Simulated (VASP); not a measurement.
WSeS, 3 atoms in the cell. The cell holds a slab with vacuum, 3 atoms: a = 3.222 Å, b = 3.222 Å, c = 24.022 Å, α = 90.00°, β = 90.00°, γ = 120.00°. The cell was built by a generator and needn't be a form met in nature. The cell isn't the ideal one: the lower layer alone in the bilayer's cell.

- Program: VASP 6.6.1
- Task: single point
- Functional: PBE
- Dispersion: D3(BJ)
- Potentials or basis: VASP PAW PBE potentials, release 64 (W_sv, S, Se)
- Cutoff: 520 eV
- k mesh: 9 × 9 × 1
- Occupations: gaussian, width 0.05 eV
- Spin: no spin polarisation
- Dipole correction: yes
- Further INCAR settings: ALGO = Normal; EDIFF = 1e-07; NBANDS = 20

Potentials or basis: VASP PAW PBE potentials, release 64 (W_sv, S, Se).

Launch:

```bash
$ cat potpaw_PBE.64/W_sv/POTCAR potpaw_PBE.64/S/POTCAR potpaw_PBE.64/Se/POTCAR > POTCAR
$ mpirun -np 1 vasp_std > vasp.out
```

Hardware: 1 thread of Intel(R) Xeon(R) Platinum 8259CL CPU @ 2.50GHz (Skylake/Cascade Lake), on a shared host.

Estimate the wall time of this run.

Run time: 2.9 min on 1 thread of Intel(R) Xeon(R) Platinum 8259CL CPU @ 2.50GHz (Skylake/Cascade Lake), with other jobs on the host, peak memory 0.34 GiB. Counts: scf iterations 25, k points 12.
